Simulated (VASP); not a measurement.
## Li5Os: single point with PBE

Crystal: Li5Os.

```
Li Os
1.0
     4.72926    0.00000    0.00000
    -2.36463    4.09566    0.00000
     0.00000    0.00000    4.24344
Li Os
5 1
Cartesian
  -1.1823 2.0478 2.1217
  0.0000 2.7304 0.0000
  2.3646 1.3652 0.0000
  2.3646 0.0000 2.1217
  1.1823 2.0478 2.1217
  0.0000 0.0000 0.0000
```

The cell was built by a generator and needn't be a form met in nature.

The cell isn't the ideal one: species swapped into the SrCu5 type (P6/mmm, No. 191).

* Program: VASP 6.6.1
* Task: single point
* Functional: PBE
* Potentials or basis: VASP PAW PBE potentials, release 64 (Li_sv, Os)
* Cutoff: 520 eV
* k mesh: 6 × 6 × 6
* Occupations: gaussian, width 0.1 eV
* Spin: no spin polarisation
* Dipole correction: no
* Further INCAR settings: ALGO = Normal; EDIFF = 1e-07; NBANDS = 20

The band gap on the k mesh is none (metal or under the smearing width).

Levels at points of the mesh, in eV from the Fermi level:
| k point | band 9 | band 10 | band 11 | band 12 | band 13 | band 14 |
| --- | --- | --- | --- | --- | --- | --- |
| (0.00, 0.00, 0.00) | -1.04 | -0.22 | -0.22 | 0.36 | 1.01 | 1.93 |
| (0.50, 0.00, 0.00) | -1.07 | -0.59 | -0.38 | -0.35 | 0.63 | 2.10 |
| (0.00, 0.00, 0.50) | -1.34 | -0.97 | -0.97 | 0.20 | 0.76 | 4.70 |
| (0.50, 0.00, 0.50) | -0.90 | -0.83 | -0.48 | -0.29 | 0.26 | 1.24 |

It took 32 s on 1 thread of AMD EPYC 9R45 (Zen 5), with other jobs on the host, peak memory 0.18 GiB.

 Spin-orbit coupling is left out, which matters for the levels of Os.
